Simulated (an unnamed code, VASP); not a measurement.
# TeMoS (2H-MoSTe, 1 layer): VASP beside the unnamed code

Aim: how closely do two programs agree when they are given the same cell, functional and k mesh? Of the first pair: The structure shown is the start of the unnamed-code relaxation below; VASP solves that cell, so the two are compared at the walk's first step.

Method: plane waves, with VASP 6.6.1 beside it; PBE, in the unnamed code.

**1. Set-up**

The cell holds 3 atoms: 1 Te, 1 Mo and 1 S. Cell: a = 3.365 Å, b = 3.365 Å, c = 18.499 Å, α = 90.0°, β = 90.0°, γ = 120.0°. Vacuum lies along c.

**2. The unnamed code: relaxation, PBE**

The unnamed code runs on its default PAW (the set named soft_2) files.

The two programs are compared at the cell with which this relaxation starts, whose forces are those of its first step.

File input.yaml:

```yaml
crystal:
  lattice:
    - [3.365, 0.0, 0.0]
    - [-1.6825, 2.9141754837, 0.0]
    - [0.0, 0.0, 18.4993515543]
  atoms:
    - { symbol: Te, position: [0.3333333333, 0.6666666667, 0.4054196158] }
    - { symbol: Mo, position: [0.0, 0.0, 0.5133609359] }
    - { symbol: S, position: [0.3333333333, 0.6666666667, 0.5945803842] }
kpoints:
  mp_grid: { grid: [12, 12, 1] }
hamiltonian:
  xc: pbe
scf:
  occupations: { method: fermi_dirac, width: 0.05 }
  convergence: { dr2_threshold: 1.0e-08 }
efield:
  axis: 3
  dipole_correction: true
  ramp_position: 0.97
  ramp_width: 0.04
relax:
  f_tol: 0.01
  cell: { fix: [c, alpha, beta] }
output:
  write_potential: true
  write_density: true
  volumetric_format: npy
```

On the command line:

```bash
> dft run input.yaml --threads 2 --pin off --max-ram 4096MiB --backend cpu --events-out ev --progress --plain --runs-dir out
```

Numbers of over 12 decimals in the logs are rounded to 6 here.

Output:

```text
Warning: relax.cell: scf.convergence.dr2_threshold = 1e-8 eV is looser than the 3e-10 eV advised for a relaxation that steers and ends on the stress (1e-10 eV for each atom of the cell: 3). What an SCF threshold leaves in a stress goes as its square root, and in the free energy as the threshold itself, and one threshold admits the most on a small cell: [figures from the program's tests cut] Set scf.convergence.dr2_threshold to 3e-10 eV or tighter. The threshold is an SCF's pass mark: one that does not reach it within its budget of iterations ends unconverged, or closes short of it on a stop that the run arms, and scf.convergence.dr2_threshold's page says what that costs each kind of run
Engine: dft, aarch64-unknown-linux-gnu
Pseudopotentials: kind: paw
Pseudopotential: Te, paw, valence charge 16, recommended cutoff 420 eV (normal), Te.paw
Pseudopotential: Mo, paw, valence charge 14, recommended cutoff 420 eV (normal), Mo.paw
Pseudopotential: S, paw, valence charge 6, recommended cutoff 420 eV (normal), S.paw
Functional definition: PBE
  parameter kappa = 0.804
  parameter beta = 0.066725
  exchange = pbe_x(kappa = kappa, mu = beta*pi^2/3)
  correlation = pbe_c(beta = beta)
Crystal: 3 atoms, lattice volume = 181.408 Å³
Basis set: ecut = 420 eV, 3553 PW (Γ), exchange–correlation on 48×48×250 points (8 copies of the dense FFT grid, shifted against one another)
Bands: 22, of which v1, the nominal top of the filled ones, is band 18 counted from 1 (17 counted from 0)
Symmetry: 6 space group operations
Space group: P3m1 (ITA 156), of the structure as read, at distance tolerance 5.7e-5 Å
k-points: 19 of 144 (time reversal used)
Non-local potential: Te, projectors of the file, l = 0: 2, l = 1: 2, l = 2: 2, l = 3: 2
Non-local potential: Mo, projectors of the file, l = 0: 3, l = 1: 2, l = 2: 2, l = 3: 1
Non-local potential: S, projectors of the file, l = 0: 2, l = 1: 2, l = 2: 2
PAW form: soft (Blöchl's): semilocal exchange-correlation on the pseudo side does not see the compensation charge
PAW one-centre angular grid: Te, 590 points (default); XC on 64 Gauss nodes
PAW one-centre angular grid: Mo, 590 points (default); XC on 64 Gauss nodes
PAW one-centre angular grid: S, 110 points (default); XC on 64 Gauss nodes
Initial density: superposition of atomic densities (neutral atoms: chi_scale 0, normalization atom), corrected by the library's trained network
Initial wavefunctions: pseudopotential atomic-orbital guess
Functional: x = pbe(κ = 0.804, μ = 0.219515), c = pbe(β = 0.066725)
SCF iter   1: F=—  HF=-12839.508074 eV  |F-HF|=—  |Δ(HF+E_count)|=         —  Δρ=3.62e-3  dr2=3.98e-2  ethr=1.77e-3  p=-0.077 e·Å  D=-7.64e-2 V/Å  ΔV_dip=1.41 eV  dr2_dipole=4.18e-3  V_vac-E_F(+/−)=5.41/3.99 eV  ⟨swp⟩=9.2  Hψ=2393  notcnv=0
efield: sawtooth ramp at fractional position 0.9700 (set: `efield.ramp_position`, or a place that a band, a saddle search or an elastic batch's reference lends), width 0.0400; the density the first Hamiltonian is built on has a dipole p = -0.077 e·Å; the dipole correction subtracts the counter field D = -7.64e-2 V/Å, which shifts the + side's vacuum level by +1.41 eV against the − side's; the planar-averaged density in the ramp window peaks in size at 6.5e-5 e/Å³
preconditioner: auto → none  [insulator: Δε(μ)=0.967 eV  Ē_g=7.107 eV  σ=0.050 eV  W_gap=1.00  n_scr=12 (ndim 8)  ℏωp=11.7 eV  f_vac=0.615  D(μ)=0.00/eV (n_scr^D=0)  ε∞_Penn≈3.7]
SCF iter   2: F=—  HF=-12839.589109 eV  |F-HF|=—  |Δ(HF+E_count)|=   8.10e-2  Δρ=6.83e-3  dr2=8.63e-1  ethr=1.11e-4  p=-0.031 e·Å  D=-3.07e-2 V/Å  ΔV_dip=0.57 eV  dr2_dipole=2.58e-1  V_vac-E_F(+/−)=5.14/4.57 eV  ⟨swp⟩=4.1  Hψ=1184  notcnv=0
SCF iter   3: F=—  HF=-12839.513064 eV  |F-HF|=—  |Δ(HF+E_count)|=   7.60e-2  Δρ=1.77e-3  dr2=2.96e-2  ethr=1.11e-4  p=-0.092 e·Å  D=-9.21e-2 V/Å  ΔV_dip=1.70 eV  dr2_dipole=9.34e-3  V_vac-E_F(+/−)=5.50/3.79 eV  ⟨swp⟩=3.9  Hψ=982  notcnv=0
SCF iter   4: F=—  HF=-12839.511828 eV  |F-HF|=—  |Δ(HF+E_count)|=   1.24e-3  Δρ=9.16e-4  dr2=2.07e-3  ethr=8.21e-5  p=-0.081 e·Å  D=-8.12e-2 V/Å  ΔV_dip=1.50 eV  dr2_dipole=1.95e-6  V_vac-E_F(+/−)=5.39/3.89 eV  ⟨swp⟩=1.6  Hψ=583  notcnv=0
SCF iter   5: F=—  HF=-12839.512350 eV  |F-HF|=—  |Δ(HF+E_count)|=   5.22e-4  Δρ=7.11e-4  dr2=2.65e-3  ethr=5.75e-6  p=-0.085 e·Å  D=-8.44e-2 V/Å  ΔV_dip=1.56 eV  dr2_dipole=6.54e-5  V_vac-E_F(+/−)=5.45/3.89 eV  ⟨swp⟩=2.0  Hψ=550  notcnv=0
SCF iter   6: F=—  HF=-12839.512180 eV  |F-HF|=—  |Δ(HF+E_count)|=   1.70e-4  Δρ=1.43e-4  dr2=1.70e-5  ethr=5.75e-6  p=-0.084 e·Å  D=-8.36e-2 V/Å  ΔV_dip=1.55 eV  dr2_dipole=3.89e-7  V_vac-E_F(+/−)=5.42/3.87 eV  ⟨swp⟩=2.0  Hψ=506  notcnv=0
[...]
SCF iter   7: F=-12839.569619 eV  HF=-12839.569619 eV  |F-HF|=1.15e-10  |Δ(HF+E_count)|=  8.55e-11  Δρ=7.63e-7  dr2=6.29e-10  ethr=2.78e-11  p=-0.080 e·Å  D=-7.98e-2 V/Å  ΔV_dip=1.48 eV  dr2_dipole=2.83e-12  V_vac-E_F(+/−)=5.35/3.87 eV  ⟨swp⟩=9.7  Hψ=2796  notcnv=0
SCF 5 converged in 7 iterations: F = -12839.569619 eV  dr2 = 6.29e-10
relax step   5: F+E_penalty+E_count = -12839.56961902 eV  Δ(F+E_penalty+E_count) = -6.469e-5 eV  max|allowed force component| = 3.241e-3 eV/Å  Δτ_max = 0.0015 Å  P = -0.001 GPa  Ω = 181.653 Å³  energy of the carried Pulay correction = -1.367e-5 eV  fix = [c, alpha, beta]  reactions: c +0.001 GPa  (7 SCF iters, accepted)
Initial wavefunctions: pseudopotential atomic-orbital guess (no wavefunctions were taken with the density)
iter 1 solved again at ethr=1.22e-7 eV; its pass at ethr=3.10e-3 eV (dr2=4.40e-5 eV) is discarded
SCF iter   1: F=—  HF=-12839.569542 eV  |F-HF|=—  |Δ(HF+E_count)|=         —  Δρ=2.55e-5  dr2=2.74e-8  ethr=1.22e-7  p=-0.080 e·Å  D=-7.98e-2 V/Å  ΔV_dip=1.48 eV  dr2_dipole=5.03e-12  V_vac-E_F(+/−)=5.35/3.87 eV  ⟨swp⟩=5.1  Hψ=4059  notcnv=0
efield: sawtooth ramp at fractional position 0.9700 (set: `efield.ramp_position`, or a place that a band, a saddle search or an elastic batch's reference lends), width 0.0400; the density the first Hamiltonian is built on has a dipole p = -0.080 e·Å; the dipole correction subtracts the counter field D = -7.98e-2 V/Å, which shifts the + side's vacuum level by +1.48 eV against the − side's; the planar-averaged density in the ramp window peaks in size at 5.2e-6 e/Å³
preconditioner: auto → none  [insulator: Δε(μ)=1.000 eV  Ē_g=7.282 eV  σ=0.050 eV  W_gap=1.00  n_scr=12 (ndim 8)  ℏωp=11.7 eV  f_vac=0.621  D(μ)=0.00/eV (n_scr^D=0)  ε∞_Penn≈3.6]
SCF iter   2: F=—  HF=-12839.569561 eV  |F-HF|=—  |Δ(HF+E_count)|=   1.90e-5  Δρ=1.28e-5  dr2=1.69e-8  ethr=7.62e-11  p=-0.080 e·Å  D=-7.98e-2 V/Å  ΔV_dip=1.48 eV  dr2_dipole=1.54e-9  V_vac-E_F(+/−)=5.35/3.87 eV  ⟨swp⟩=3.5  Hψ=1007  notcnv=0
SCF iter   3: F=—  HF=-12839.569618 eV  |F-HF|=—  |Δ(HF+E_count)|=   5.66e-5  Δρ=6.97e-6  dr2=3.58e-7  ethr=4.71e-11  p=-0.080 e·Å  D=-7.97e-2 V/Å  ΔV_dip=1.47 eV  dr2_dipole=8.35e-8  V_vac-E_F(+/−)=5.35/3.87 eV  ⟨swp⟩=3.4  Hψ=882  notcnv=0  recentre
SCF iter   4: F=—  HF=-12839.569632 eV  |F-HF|=—  |Δ(HF+E_count)|=   1.45e-5  Δρ=1.76e-6  dr2=1.20e-8  ethr=4.71e-11  p=-0.080 e·Å  D=-7.98e-2 V/Å  ΔV_dip=1.48 eV  dr2_dipole=2.92e-9  V_vac-E_F(+/−)=5.35/3.87 eV  ⟨swp⟩=4.0  Hψ=897  notcnv=0
SCF iter   5: F=-12839.569635 eV  HF=-12839.569633 eV  |F-HF|=2.02e-6  |Δ(HF+E_count)|=   1.07e-6  Δρ=1.08e-6  dr2=7.82e-10  ethr=2.78e-11  p=-0.080 e·Å  D=-7.98e-2 V/Å  ΔV_dip=1.48 eV  dr2_dipole=3.07e-11  V_vac-E_F(+/−)=5.35/3.87 eV  ⟨swp⟩=10.9  Hψ=2788  notcnv=0
SCF 6 converged in 5 iterations: F = -12839.569635 eV  dr2 = 7.82e-10
relax step   6: F+E_penalty+E_count = -12839.56963527 eV  Δ(F+E_penalty+E_count) = -1.625e-5 eV  max|allowed force component| = 3.239e-3 eV/Å  Δτ_max = 0.0000 Å  P = -0.001 GPa  Ω = 181.653 Å³  fix = [c, alpha, beta]  reactions: c +0.001 GPa  stress off target by 2.03e-3 GPa on what of the cell is left free  SCF on the basis re-selected at this cell (its energy is not comparable with the rows above)  (5 SCF iters)
basis re-selected at this cell: Δ(F+E_penalty+E_count) = -1.625e-5 eV, ΔP = +0.000 GPa vs the last step (what re-selecting the basis moved, of the pressure what is left beyond the Pulay correction that the steps carried, after the strain that the cell walked since its last selection, with what the two solves' SCF thresholds leave and, on support functions, any second-order correction that the steps lacked; it is no m [...]
WARN: The input density's exchange-correlation potential varies sharply where the density is thin. Do not read a vacuum level from v_tot or v_xc, or from such a field of the output density. On a cell that repeats whose density bears no net charge and no dipole along the vacuum's axis use v_es (v_loc + v_h of the components); under efield.dipole_correction with no amplitude use v_es + v_field, which holds any external [...]
SCF converged after 5 iterations
Free energy (F): -12839.569635 eV
Harris-Foulkes:  -12839.569633 eV  (|F-HF|=2.02e-6)
Internal energy: -12839.569632 eV  (E = F + TS)
E sigma→0 (E₀):  -12839.569634 eV
Entropy (-TS):   -0.000003 eV (-0.001 meV/atom)
Fermi energy:    1.351765 eV
Dipole field:    D = -0.079764 V/Å  (p = -0.080073 e·Å, saw-weighted, corrected)
Work function:   Φ+ = 5.3478 eV   Φ− = 3.8722 eV
Levels:          The Fermi level and band energies are counted from a zero that moves with the ramp; work functions are not
--- Per-component energies (eV) ---
  E_band       = -759.548963
  E_kinetic    = 728.676713
  E_local      = -22548.008379  (includes V_loc(G=0)·N_el)
  E_nonlocal   = -138.678733
  E_hartree    = 11074.429814
  E_xc         = -404.992997
  E_vxc        = -420.752496  (∫ρ·V_xc dr)
  E_paw        = -8464.140105  (= ΣΔE_a)
  E_vpaw       = -529.112750  (= ΣTr[D̂ρ^β])
  E_aug_tail   = -0.000139  (compensation charges beyond the density's cutoff)
  E_efield     = 0.003193  (sawtooth field / dipole correction)
  E_vefield    = -0.537617  (∫n·V_field dr)
  E_ewald      = 6913.141000
  E_smearing   = -0.000003  (= −TS)
  E_closure    = 0.000000  (closes the sum)
  Σ components = -12839.569635   (vs F -12839.569635, Δ=0.00e0)
--- Forces (eV/Å), atoms counted from 1 ---
  atom   1  Te    -0.00000000     0.00000000     0.00108014
  atom   2  Mo     0.00000000    -0.00000000    -0.00324021
  atom   3  S      0.00000000     0.00000000     0.00215589
  max |Σ_I F_I| component: 4.17e-6 eV/Å
--- Stress (GPa, compression-positive) ---
       -0.002031       0.000000      -0.000000
        0.000000      -0.002031       0.000000
       -0.000000       0.000000       0.000986
  P = ⅓ Tr σ = -0.0010 GPa (-0.010 kbar)
--- Band table (eV; the first three rows and the last of 19) ---
  k-point 0: bands = [... 14 lower, -1.6873, -0.2109, -0.2109, 0.8501, 3.2937, 3.2937, 4.3246, 4.3246]
  k-point 1: bands = [... 14 lower, -1.5743, -0.3494, -0.2952, 0.8143, 3.1614, 3.3482, 3.7075, 4.1940]
  k-point 2: bands = [... 14 lower, -1.6860, -0.6961, -0.4266, 0.5932, 2.6580, 3.1655, 3.2599, 4.1042]
  k-point 18: bands = [... 14 lower, -2.6378, -2.3167, -1.2662, 0.4488, 1.8506, 2.9258, 3.5812, 4.8712]
--- Relaxed structure (5 steps of the walk, 4 accepted, 1 SCFs on fresh bases) ---
  F+E_penalty+E_count = -12839.56963527 eV   max|allowed force component| = 3.239e-3 eV/Å   (the final SCF, on the basis selected at the relaxed cell)
  cell:  # Å, volume = 181.6535 Å³
    - [3.367273, 0.0, 0]
    - [-1.683636, 2.916144, 0]
    - [0, 0, 18.4993515543]
  atoms:
    - { symbol: Te, position: [0.333333, 0.666667, 0.409324] }
    - { symbol: Mo, position: [-4.560942286990888e-19, -3.700743415524895e-17, 0.512240] }
    - { symbol: S, position: [0.333333, 0.666667, 0.591797] }
```

Wall time 18 s (2 threads of Arm Neoverse V2, shared host); peak memory 0.43 GiB.

In the SCF lines HF is the Harris–Foulkes energy and dr2 the Hartree energy of the density residual, in eV; the loop may stop once dr2 is under the threshold and the program's other checks hold. Hψ counts applications of the Hamiltonian.

**3. VASP: single point, PBE, start cell, pair 1**

The same cell, functional, mesh and smearing now go to VASP, with its own data sets.

Lines of VASP's logs that name or quote its potential files are left out.

File INCAR:

```
SYSTEM = TeMoS
PREC = Accurate
ENCUT = 400
EDIFF = 1E-06
NELM = 120
ISMEAR = -1
SIGMA = 0.05
LREAL = .FALSE.
ALGO = Normal
GGA = PE
NBANDS = 19
LASPH = .TRUE.
LORBIT = 11
LWAVE = .FALSE.
LCHARG = .FALSE.
ISIF = 2
LDIPOL = .TRUE.
IDIPOL = 3
DIPOL = 0.5 0.5 0.505
LVHAR = .TRUE.
GGA_COMPAT = .FALSE.
EFERMI = MIDGAP
NELMDL = -8
```

File POSCAR:

```
TeMoS
1.0
    3.3650000000      0.0000000000      0.0000000000
   -1.6825000000      2.9141750000      0.0000000000
    0.0000000000      0.0000000000     18.4993520000
Te Mo S
1 1 1
Direct
    0.3333334477      0.6666668954      0.4054196060
    0.0000000000      0.0000000000      0.5133609004
    0.3333334477      0.6666668954      0.5945803940
```

File KPOINTS:

```
Automatic mesh
0
Gamma
12 12 1
0 0 0
```

Potentials, in the order of the species: Te, Mo_sv and S (PBE family, release 64).

On the command line:

```bash
> mpirun -np 1 vasp_std
```

Output:

```text
[banner, memory and clock lines left out]
running    1 mpi-ranks, on    1 nodes
 distrk:  each k-point on    1 cores,    1 groups
 distr:  one band on    1 cores,    1 groups

 POSCAR found type information on POSCAR TeMoS
 POSCAR found :  3 types and       3 ions
 LDA part: xc-table for (Slater+PW92), standard interpolation
 POSCAR, INCAR and KPOINTS ok, starting setup
 FFT: planning ... GRIDC
 FFT: planning ... GRID_SOFT
 FFT: planning ... GRID
 WAVECAR not read
 entering main loop
       N       E                     dE             d eps       ncg     rms          rms(c)
DAV:   1     0.113730844757E+03    0.11373E+03   -0.12225E+04  1010   0.883E+02
DAV:   2    -0.127862149066E+02   -0.12652E+03   -0.12447E+03   978   0.203E+02
DAV:   3    -0.207770434159E+02   -0.79908E+01   -0.79237E+01   941   0.451E+01
DAV:   4    -0.209345514152E+02   -0.15751E+00   -0.15731E+00  1098   0.650E+00
DAV:   5    -0.209357399932E+02   -0.11886E-02   -0.11885E-02   926   0.565E-01
DAV:   6    -0.209357761269E+02   -0.36134E-04   -0.36134E-04  1109   0.811E-02
DAV:   7    -0.209357764388E+02   -0.31189E-06   -0.31190E-06   921   0.707E-03
DAV:   8    -0.209357764454E+02   -0.66384E-08   -0.65564E-08   776   0.961E-04    0.171E+01
DAV:   9    -0.200102634241E+02    0.92551E+00   -0.90426E+00   856   0.181E+01    0.758E+00
DAV:  10    -0.199080752129E+02    0.10219E+00   -0.54413E+00   827   0.119E+01    0.464E+00
DAV:  11    -0.197056523037E+02    0.20242E+00   -0.20087E+00   796   0.705E+00    0.181E+00
DAV:  12    -0.196787079874E+02    0.26944E-01   -0.18104E-01   843   0.218E+00    0.724E-01
DAV:  13    -0.196783733282E+02    0.33466E-03   -0.15515E-02   837   0.767E-01    0.629E-01
DAV:  14    -0.196766658123E+02    0.17075E-02   -0.72045E-03   912   0.494E-01    0.129E-01
[...]
DAV:  22    -0.196765185244E+02   -0.91315E-05   -0.19426E-06   842   0.652E-03    0.138E-02
DAV:  23    -0.196765433588E+02   -0.24834E-04   -0.10838E-06   729   0.461E-03    0.570E-03
DAV:  24    -0.196765517364E+02   -0.83777E-05   -0.54030E-07   747   0.264E-03    0.686E-03
DAV:  25    -0.196765673799E+02   -0.15643E-04   -0.11162E-06   672   0.380E-03    0.277E-03
DAV:  26    -0.196765692687E+02   -0.18888E-05   -0.75098E-08   557   0.122E-03    0.215E-03
DAV:  27    -0.196765703456E+02   -0.10770E-05   -0.29217E-08   519   0.677E-04    0.221E-03
DAV:  28    -0.196765715916E+02   -0.12460E-05   -0.69391E-08   588   0.846E-04    0.590E-04
DAV:  29    -0.196765716597E+02   -0.68092E-07   -0.46227E-09   515   0.317E-04
   1 F= -.19676572E+02 E0= -.19676569E+02  d E =-.578051E-05
```

(Continued in part 2 of 2.)

[Lines on the potential files, build, host, timing and source positions are cut from VASP's logs without a mark.]

[Logs are printed without paths, hosts, clocks, repeated set-up lines and the standing remarks that a program may print on its own settings, such as how far it seeks lower states.]

[Hosts, paths, dates, database ids (printed as entryN), source tags and the programs' standing remarks are cut or masked in the printed files.]

[VASP runs that did not converge can be left out without a line of their own.]
